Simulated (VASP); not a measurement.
Energy against volume of TlBr (CsCl type). Computed with r2SCAN meta-GGA, VASP's PBE PAW potentials (set 64) (plane waves; VASP).

```json
[
 {"V (Å³/atom)": "29.980", "E (eV/atom)": "-34.18033"},
 {"V (Å³/atom)": "30.937", "E (eV/atom)": "-34.18821"},
 {"V (Å³/atom)": "31.894", "E (eV/atom)": "-34.19075"},
 {"V (Å³/atom)": "32.851", "E (eV/atom)": "-34.18886"},
 {"V (Å³/atom)": "33.807", "E (eV/atom)": "-34.18324"}
]
```

Problem. Fit a third-order Birch-Murnaghan equation of state.

Solution. 
```json
{
 "volume_per_atom": "31.93 Å³/atom",
 "bulk_modulus": "24.6 GPa",
 "pressure_derivative_of_the_bulk_modulus": "5.02",
 "lattice_constant_a": "3.997 Å"
}
```

The compound is TlBr in the CsCl type structure. It was relaxed first.
